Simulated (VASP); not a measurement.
Calculation: PBE GGA with D3 dispersion (Becke-Johnson damping), VASP's PBE PAW potentials (set 64) (plane waves; VASP 6.6.1).

Input for VASP

**KPOINTS**
```
kpoints
0
G
 3 3 1
0 0 0
```

**INCAR**
```
SYSTEM = MoSe2 slab of MoSe2/Sb
PREC = Normal
ENCUT = 350
EDIFF = 1E-6
NELM = 100
ALGO = Normal
LREAL = Auto
LASPH = .TRUE.
ISMEAR = 0
SIGMA = 0.05
GGA = PE
IVDW = 12
LMAXMIX = 4
LWAVE = .FALSE.
LCHARG = .FALSE.
NELMIN = 4
LDIPOL = .TRUE.
IDIPOL = 3
DIPOL = 0.5 0.5 0.5
SYMPREC = 1E-4
LVHAR = .TRUE.
LORBIT = 11
```

POSCAR:
```
MoSe2 slab of MoSe2/Sb
8.7045220
  1.0000000000   0.0000000000   0.0000000000
 -0.5000000000   0.8660253831   0.0000000000
  0.0000000000   0.0000000000   2.1064844227
Mo Se
7 14
direct
  0.2380950000   0.0476190000   0.5000000000
  0.3809520000   0.4761900000   0.5000000000
  0.5238100000   0.9047620000   0.5000000000
  0.6666670000   0.3333330000   0.5000000000
  0.8095240000   0.7619050000   0.5000000000
  0.9523810000   0.1904760000   0.5000000000
  0.0952380000   0.6190480000   0.5000000000
  0.1904760000   0.2380950000   0.5911513681
  0.1904760000   0.2380950000   0.4088486319
  0.3333330000   0.6666670000   0.5911513681
  0.3333330000   0.6666670000   0.4088486319
  0.4761900000   0.0952380000   0.5911513681
  0.4761900000   0.0952380000   0.4088486319
  0.6190480000   0.5238100000   0.5911513681
  0.6190480000   0.5238100000   0.4088486319
  0.7619050000   0.9523810000   0.5911513681
  0.7619050000   0.9523810000   0.4088486319
  0.9047620000   0.3809520000   0.5911513681
  0.9047620000   0.3809520000   0.4088486319
  0.0476190000   0.8095240000   0.5911513681
  0.0476190000   0.8095240000   0.4088486319
```

POTCAR, in this order: Mo Se (PBE.64 set). Program: vasp_std. Read from the step before: WAVECAR.

Output of the run:

OSZICAR:
```
       N       E                     dE             d eps       ncg     rms          rms(c)
DAV:   1    -0.139756381458E+03   -0.13976E+03   -0.42185E-05   537   0.161E-02    0.126E-02
DAV:   2    -0.139756377847E+03    0.36113E-05   -0.61672E-05   585   0.209E-02    0.101E-02
DAV:   3    -0.139756376216E+03    0.16312E-05   -0.82164E-06   508   0.796E-03    0.197E-03
DAV:   4    -0.139756376093E+03    0.12275E-06   -0.12129E-06   291   0.324E-03
   1 F= -.14703607E+03 E0= -.14703607E+03  d E =-.329202E-15
```

**OUTCAR**
```
------------------------ aborting loop because EDIFF is reached ----------------------------------------
 Edisp (eV)   -7.27970
  FORCE on cell =-STRESS in cart. coord.  units (eV):
  Direction    XX          YY          ZZ          XY          YZ          ZX
  --------------------------------------------------------------------------------------
  Total      -2.02445    -2.02445    -0.34555     0.00000     0.00000     0.00000
  in kB      -2.69584    -2.69584    -0.46015     0.00000     0.00000     0.00000
  external pressure =       -1.95 kB  Pullay stress =        0.00 kB
  volume of cell :     1203.16
      direct lattice vectors                 reciprocal lattice vectors
     8.704522000  0.000000000  0.000000000     0.114882816  0.066327626  0.000000000
    -4.352261000  7.538337000  0.000000000     0.000000000  0.132655253  0.000000000
     0.000000000  0.000000000 18.335940000     0.000000000  0.000000000  0.054537700
 POSITION                                       TOTAL-FORCE (eV/Angst)
 -----------------------------------------------------------------------------------
      1.86525      0.35897      9.16797        -0.000000      0.000000      0.000000
      1.24350      3.58968      9.16797         0.000000      0.000000      0.000000
      0.62176      6.82040      9.16797        -0.000000     -0.000000      0.000000
      4.35227      2.51278      9.16797        -0.000000      0.000000      0.000000
      3.73051      5.74350      9.16797         0.000000      0.000000      0.000000
      7.46102      1.43587      9.16797         0.000000      0.000000      0.000000
     -1.86526      4.66659      9.16797         0.000000      0.000000      0.000000
      0.62175      1.79484     10.83932        -0.000000      0.000000      0.014071
      0.62175      1.79484      7.49662        -0.000000      0.000000     -0.014071
     -0.00000      5.02556     10.83932        -0.000000      0.000000      0.014071
     -0.00000      5.02556      7.49662        -0.000000     -0.000000     -0.014071
      3.73051      0.71794     10.83932         0.000000     -0.000000      0.014071
      3.73051      0.71794      7.49662        -0.000000     -0.000000     -0.014071
      3.10876      3.94866     10.83932         0.000000     -0.000000      0.014071
      3.10876      3.94866      7.49662         0.000000     -0.000000     -0.014071
      2.48701      7.17937     10.83932         0.000000     -0.000000      0.014071
      2.48701      7.17937      7.49662         0.000000      0.000000     -0.014071
      6.21752      2.87174     10.83932        -0.000000      0.000000      0.014071
      6.21752      2.87174      7.49662        -0.000000     -0.000000     -0.014071
     -3.10876      6.10246     10.83932        -0.000000      0.000000      0.014071
     -3.10876      6.10246      7.49662        -0.000000      0.000000     -0.014071
 -----------------------------------------------------------------------------------
    total drift:                                0.003087     -0.001663     -0.000003
  FREE ENERGIE OF THE ION-ELECTRON SYSTEM (eV)
  ---------------------------------------------------
  free  energy   TOTEN  =      -147.0360717537 eV

  energy  without entropy=     -147.0360717537  energy(sigma->0) =     -147.03607175

 total charge

# of ion       s       p       d       tot
------------------------------------------
    1        0.390   0.527   4.381   5.298
    2        0.390   0.527   4.381   5.298
    3        0.390   0.527   4.381   5.298
    4        0.390   0.527   4.381   5.298
    5        0.390   0.527   4.381   5.298
    6        0.390   0.527   4.381   5.298
    7        0.390   0.527   4.381   5.298
    8        1.479   2.325   0.061   3.865
    9        1.479   2.325   0.061   3.865
   10        1.479   2.325   0.061   3.865
   11        1.479   2.325   0.061   3.865
   12        1.479   2.325   0.061   3.865
   13        1.479   2.325   0.061   3.865
   14        1.479   2.325   0.061   3.865
   15        1.479   2.325   0.061   3.865
   16        1.479   2.325   0.061   3.865
   17        1.479   2.325   0.061   3.865
   18        1.479   2.325   0.061   3.865
   19        1.479   2.325   0.061   3.865
   20        1.479   2.325   0.061   3.865
   21        1.479   2.325   0.061   3.865
--------------------------------------------------
tot         23.429  36.240  31.523  91.192
```
(Selected blocks of OUTCAR.)

The cell is a thin slab with vacuum, built from MoSe2 (2H layered).
